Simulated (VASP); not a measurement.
# YP (F-43m) in VASP: settings compared

The runs below take YP through single point, with PBE, r2SCAN.

All numbers are computed with VASP 6.6.1; they aren't measurements. Logs are shortened: lines on timing, memory, paths and dates and some standing lists are left out, and cuts for length are marked.

## Step 1: The cell of the first run

Symmetry: F-43m, No. 216, cubic system. The conventional cell has a = 6.290 Å, b = 6.290 Å, c = 6.290 Å, α = 90.00°, β = 90.00°, γ = 90.00°. Y (site symmetry -43m) has 4 P at 2.72 Å within 3.6 Å. Within 3.6 Å of P (site symmetry -43m) lie 4 Y at 2.72 Å.

## Step 2: Single point, PBE

Contents of INCAR:

```
  ALGO = Normal
  EDIFF = 1E-6
  ENCUT = 500
  GGA = PE
  GGA_COMPAT = False
  ISIF = 2
  ISMEAR = -1
  LASPH = True
  LCHARG = False
  LREAL = False
  LWAVE = False
  NBANDS = 15
  NELM = 120
  PREC = Accurate
  SIGMA = 0.02
```

Contents of KPOINTS:

```
k-points
0
Gamma
  8 8 8
```

Contents of POSCAR:

```
YP
1.0
    0.0000000000      3.1448955956      3.1448955956
    3.1448955956      0.0000000000      3.1448955956
    3.1448955956      3.1448955956      0.0000000000
Y P
1 1
Direct
    0.0000000000      0.0000000000      0.0000000000
    0.2500000000      0.2500000000      0.2500000000
```

Potentials or basis: VASP PAW PBE potentials, release 64 (Y_sv, P).

Command:

```console
cat potpaw_PBE.64/Y_sv/POTCAR potpaw_PBE.64/P/POTCAR > POTCAR
mpirun -np 1 vasp_std > vasp.out
```

OUTCAR:

```text
EDIFF = 1E-6
   ENCUT = 500
   GGA = PE
   ISIF = 2
   ISMEAR = -1
   LASPH = True
   LREAL = False
   NELM = 120
   PREC = Accurate

 ion  position               nearest neighbor table
   1  0.000  0.000  0.000-   2 2.72   2 2.72   2 2.72   2 2.72
   2  0.250  0.250  0.250-   1 2.72   1 2.72   1 2.72   1 2.72

  LATTYP: Found a face centered cubic cell.
 ALAT       =     6.2897911912

  Lattice vectors:

 A1 = (   0.0000000000,   3.1448955956,   3.1448955956)
 A2 = (   3.1448955956,   0.0000000000,   3.1448955956)
 A3 = (   3.1448955956,   3.1448955956,   0.0000000000)

Analysis of symmetry for initial positions (statically):
=====================================================================
 Subroutine PRICEL returns:
 Original cell was already a primitive cell.

 Routine SETGRP: Setting up the symmetry group for a
 face centered cubic supercell.

 Subroutine GETGRP returns: Found 24 space group operations
 (whereof 24 operations were pure point group operations)
 out of a pool of 48 trial point group operations.

The static configuration has the point symmetry T_d .

Analysis of symmetry for dynamics (positions and initial velocities):
=====================================================================
 Subroutine PRICEL returns:
 Original cell was already a primitive cell.

 Routine SETGRP: Setting up the symmetry group for a
 face centered cubic supercell.

 Subroutine GETGRP returns: Found 24 space group operations
 (whereof 24 operations were pure point group operations)
 out of a pool of 48 trial point group operations.

The dynamic configuration has the point symmetry T_d .

 Subroutine INISYM returns: Found 24 space group operations
 (whereof 24 operations are pure point group operations),
 and found     1 'primitive' translations

----------------------------------------------------------------------------------------

                                     Primitive cell

  volume of cell :      62.2084

  direct lattice vectors                    reciprocal lattice vectors
     0.000000000  3.144895596  3.144895596    -0.158987790  0.158987790  0.158987790
     3.144895596  0.000000000  3.144895596     0.158987790 -0.158987790  0.158987790
     3.144895596  3.144895596  0.000000000     0.158987790  0.158987790 -0.158987790

  length of vectors
     4.447554004  4.447554004  4.447554004     0.275374930  0.275374930  0.275374930

  position of ions in fractional coordinates (direct lattice)
     0.000000000  0.000000000  0.000000000
     0.250000000  0.250000000  0.250000000

  ion indices of the primitive-cell ions
   primitive index   ion index
                 1           1
                 2           2

----------------------------------------------------------------------------------------

 KPOINTS: k-points

Automatic generation of k-mesh.
 Grid dimensions read from file:
 generate k-points for:    8    8    8

 Generating k-lattice:

  Cartesian coordinates                     Fractional coordinates (reciprocal lattice)
    -0.019873474  0.019873474  0.019873474     0.125000000  0.000000000  0.000000000
     0.019873474 -0.019873474  0.019873474     0.000000000  0.125000000  0.000000000
     0.019873474  0.019873474 -0.019873474     0.000000000  0.000000000  0.125000000

  Length of vectors
     0.034421866  0.034421866  0.034421866

  Shift w.r.t. Gamma in fractional coordinates (k-lattice)
     0.000000000  0.000000000  0.000000000

 Subroutine IBZKPT returns following result:
 ===========================================

 Found     29 irreducible k-points:

 Following reciprocal coordinates:
            Coordinates               Weight
  0.000000  0.000000  0.000000      1.000000
  0.125000  0.000000  0.000000      8.000000
  0.250000  0.000000  0.000000      8.000000
  0.375000  0.000000  0.000000      8.000000
  0.500000  0.000000  0.000000      4.000000
  0.125000  0.125000  0.000000      6.000000
[... 16 lines left out ...]
  0.500000  0.250000  0.125000     48.000000
 -0.375000  0.250000  0.125000     24.000000
 [... further k-points ...]
   k-points           NKPTS =     29   k-points in BZ     NKDIM =     29   number of bands    NBANDS=     15
   number of dos      NEDOS =    301   number of ions     NIONS =      2
   total plane-waves  NPLWV =  32768
   dimension x,y,z NGX =    32 NGY =   32 NGZ =   32
   dimension x,y,z NGXF=    64 NGYF=   64 NGZF=   64
   ions per type =               1   1
   NGX,Y,Z   is equivalent  to a cutoff of  11.96, 11.96, 11.96 a.u.
   NGXF,Y,Z  is equivalent  to a cutoff of  23.92, 23.92, 23.92 a.u.
 SYSTEM =  unknown system
   PREC   = accura    normal or accurate (medium, high low for compatibility)
   ISTART =      0    job   : 0-new  1-cont  2-samecut
   ICHARG =      2    charge: 1-file 2-atom 10-const
   ISPIN  =      1    spin polarized calculation?
   LNONCOLLINEAR =      F non collinear calculations
   LSORBIT =      F    spin-orbit coupling
   LASPH  =      T    aspherical Exc in radial PAW
   ENCUT  =  500.0 eV  36.75 Ry    6.06 a.u.   8.11  8.11  8.11*2*pi/ulx,y,z
   NELM   =    120;   NELMIN=  2; NELMDL= -5     # of ELM steps
   EDIFF  = 0.1E-05   stopping-criterion for ELM
   LREAL  =      F    real-space projection
   EDIFFG = 0.1E-04   stopping-criterion for IOM
   NSW    =      0    number of steps for IOM
   IBRION =     -1    ionic relax: 0-MD 1-quasi-New 2-CG
   NFREE  =      0    steps in history (QN), initial steepest desc. (CG)
   ISIF   =      2    stress and relaxation
   ISYM   =      2    0-nonsym 1-usesym 2-fastsym
   POTIM  = 0.5000    time-step for ionic-motion
   TEBEG  =    0.0;   TEEND  =   0.0 temperature during run
   PSTRESS=    0.0 pullay stress
   NELECT =      16.0000    total number of electrons
   NUPDOWN=      -1.0000    fix difference up-down
   EMIN   =  10.00;   EMAX   =-10.00  energy-range for DOS
   EFERMI =   0.00;   METHOD = LEGACY
   ISMEAR =    -1;   SIGMA  =   0.02  broadening in eV -4-tet -1-fermi 0-gaus
   EFERMI_NEDOS =   21; number of points for ismear=-14 and -15
   IALGO  =     38    algorithm
   IMIX   =      4    mixing-type and parameters
     AMIX     =   0.40;   BMIX     =  1.00
     AMIX_MAG =   1.60;   BMIX_MAG =  1.00
  volume/ion in A,a.u.               =      31.10       209.90
  Fermi-wavevector in a.u.,A,eV,Ry     =   1.041115  1.967422 14.747626  1.083920
  Thomas-Fermi vector in A             =   2.175721
   LORBIT       =      0    0 simple, 1 ext, 2 COOP (PROOUT), +10 PAW based schemes
   GGA     = PE    functional components
   LHFCALC =     F    Hartree Fock is set to
   AEXX    =    0.0000 exact exchange contribution
   IVDW    =     0    specifies the selected vdW correction
   LEPSILON=     F    determine dielectric tensor
   LRPA    =     F    only Hartree local field effects (RPA)
 non-spin polarized calculation
  energy-cutoff  :      500.00
  volume of cell :       62.21
 maximum number of plane-waves:      1604
   NGX = 17   NGY = 17   NGZ = 17

 number of electron      16.0000001 magnetization

 Free energy of the ion-electron system (eV)
  ---------------------------------------------------
  ext. energy  EPLUGINS =         0.00000000
  ---------------------------------------------------
  free energy    TOTEN  =       -14.04063946 eV

  energy without entropy =      -14.04063946  energy(sigma->0) =      -14.04063946

 E-fermi :   1.9607     XC(G=0):  -8.4953

 val. band max:        1.4430833648   @ k =   0.5000   0.5000   0.0000
 cond. band min:       3.0842534967   @ k =   0.5000   0.5000   0.0000
 fundamental gap:      1.6411701319
 Fermi energy:         1.9606527912

 k-point     1 :       0.0000    0.0000    0.0000
  band No.  band energies     occupation
      1     -40.1665      2.00000
      2     -20.1380      2.00000
      3     -20.1380      2.00000
      4     -20.1380      2.00000
      5      -7.1103      2.00000
      6       0.6279      2.00000
      7       0.6279      2.00000
      8       0.6279      2.00000
      9       4.4126      0.00000
     10       4.8415      0.00000
     11       4.8415      0.00000
     12       8.3655      0.00000
     13       8.3655      0.00000
     14       8.3655      0.00000
     15      10.4669      0.00000

 k-point     2 :       0.1250    0.0000    0.0000
  band No.  band energies     occupation
      1     -40.1659      2.00000
      2     -20.1516      2.00000
      3     -20.1399      2.00000
      4     -20.1399      2.00000
      5      -7.0198      2.00000
      6       0.3897      2.00000
      7       0.6835      2.00000
      8       0.6835      2.00000
      9       4.7501      0.00000
     10       4.7501      0.00000
     11       4.9290      0.00000
     12       7.9955      0.00000
     13       8.5027      0.00000
     14       8.5027      0.00000
     15       9.6538      0.00000

 k-point     3 :       0.2500    0.0000    0.0000
  band No.  band energies     occupation
      1     -40.1645      2.00000
      2     -20.1841      2.00000
      3     -20.1444      2.00000
      4     -20.1444      2.00000
      5      -6.7978      2.00000
      6       0.0095      2.00000
      7       0.8056      2.00000
      8       0.8056      2.00000
      9       4.6964      0.00000
     10       4.6964      0.00000
     11       5.7698      0.00000
     12       7.2243      0.00000
     13       8.1868      0.00000
     14       8.1868      0.00000
     15       8.7648      0.00000
[... 343 lines left out ...]
 k-point    23 :       0.5000    0.2500    0.1250
  band No.  band energies     occupation
      1     -40.1623      2.00000
      2     -20.2123      2.00000
      3     -20.1692      2.00000
      4     -20.1548      2.00000
      5      -6.4480      2.00000
      6      -0.0989      2.00000
      7       0.6945      2.00000
      8       1.0968      2.00000
      9       4.0432      0.00000
     10       4.8381      0.00000
     11       5.4769      0.00000
     12       6.8416      0.00000
     13       7.6565      0.00000
     14       8.1714      0.00000
     15       9.8204      0.00000

 k-point    24 :      -0.3750    0.2500    0.1250
  band No.  band energies     occupation
      1     -40.1618      2.00000
      2     -20.2199      2.00000
      3     -20.1725      2.00000
      4     -20.1574      2.00000
      5      -6.3724      2.00000
      6       0.0146      2.00000
      7       0.5684      2.00000
      8       1.1418      2.00000
      9       3.9252      0.00000
     10       4.8288      0.00000
     11       5.3388      0.00000
     12       6.9616      0.00000
     13       7.1392      0.00000
     14       8.1731      0.00000
     15      10.7265      0.00000

 [... further k-points ...]

------------------------ aborting loop because EDIFF is reached ----------------------------------------

  FORCE on cell =-STRESS in cart. coord.  units (eV):
  Direction    XX          YY          ZZ          XY          YZ          ZX
  --------------------------------------------------------------------------------------
  -------------------------------------------------------------------------------------
  Total       -0.0205889     -0.0205889     -0.0205889      0.0000000      0.0000000     -0.0000000
  in kB       -0.5302671     -0.5302671     -0.5302671      0.0000000      0.0000000     -0.0000000
  external PRESSURE =      -0.5302671 kB  Pullay stress =       0.0000000 kB

 VOLUME and BASIS-vectors are now :
 -----------------------------------------------------------------------------
  energy-cutoff  :      500.00
  volume of cell :       62.21
      direct lattice vectors                 reciprocal lattice vectors
     0.000000000  3.144895596  3.144895596    -0.158987790  0.158987790  0.158987790
     3.144895596  0.000000000  3.144895596     0.158987790 -0.158987790  0.158987790
     3.144895596  3.144895596  0.000000000     0.158987790  0.158987790 -0.158987790

 POSITION                                       TOTAL-FORCE (eV/Angst)
 -----------------------------------------------------------------------------------
      0.00000      0.00000      0.00000        -0.000000      0.000000      0.000000
      1.57245      1.57245      1.57245         0.000000     -0.000000     -0.000000
 -----------------------------------------------------------------------------------
    total drift:                                0.000000      0.000000      0.000000

  FREE ENERGIE OF THE ION-ELECTRON SYSTEM (eV)
  ---------------------------------------------------
  free  energy   TOTEN  =       -14.0406394618 eV

  energy  without entropy=      -14.0406394618  energy(sigma->0) =      -14.04063946
```

Wall time 14 s (1 thread of Intel Xeon Platinum 8488C (Sapphire Rapids), shared host); peak memory 0.2 GiB.

What came out:

```yaml
Free_energy: -14.0406 eV
Pressure: -0.1 GPa
Band_gap_on_the_k_mesh: 1.64 eV
```

Caveat: the structure was generated, so it needn't be the stable form of YP. A k mesh can miss the band edges.

## Step 3: Single point, r2SCAN

POSCAR is that of step 2.

Contents of INCAR.step1:

```
ALGO = Normal
EDIFF = 1E-5
ENCUT = 550
GGA = PE
GGA_COMPAT = F
ISMEAR = 0
LASPH = T
LCHARG = F
LREAL = F
LWAVE = T
NBANDS = 15
NELM = 120
PREC = Accurate
SIGMA = 0.01
```

Contents of INCAR.step2:

```
ALGO = Normal
EDIFF = 1E-6
ENCUT = 550
GGA_COMPAT = F
ISIF = 2
ISMEAR = 0
ISTART = 1
LASPH = T
LCHARG = F
LMIXTAU = T
LREAL = F
LWAVE = F
METAGGA = R2SCAN
NBANDS = 15
NELM = 120
PREC = Accurate
SIGMA = 0.01
```

KPOINTS is that of step 2.

Potentials or basis: VASP PAW PBE potentials, release 64 (Y_sv, P).

Command:

```console
cat potpaw_PBE.64/Y_sv/POTCAR potpaw_PBE.64/P/POTCAR > POTCAR
cp INCAR.step1 INCAR
mpirun -np 1 vasp_std > vasp.out
cp INCAR.step2 INCAR
mpirun -np 1 vasp_std > vasp.out
```

It took 76 s on 1 thread of Intel Xeon Platinum 8488C (Sapphire Rapids), shared host; peak memory 0.24 GiB.

Results (log left out):

| Item | Value |
| --- | --- |
| Free energy | -31.8981 eV |
| Pressure | -0.1 GPa |
| Band gap on the k mesh | 1.94 eV |

Levels at points of the mesh, in eV from the valence-band top:
```
           k point  band 6  band 7  band 8  band 9  band 10  band 11
(0.00, 0.00, 0.00)   -0.81   -0.81   -0.81    3.50     3.85     3.85
(0.50, 0.00, 0.00)   -1.67   -0.49   -0.49    4.00     4.27     4.27
(0.50, 0.50, 0.00)   -1.99    0.00    0.00    1.94     3.97     4.99
```

Caveat: the structure was generated, so it needn't be the stable form of YP; the PAW data sets were made with another functional, which shifts forces and pressure a little.
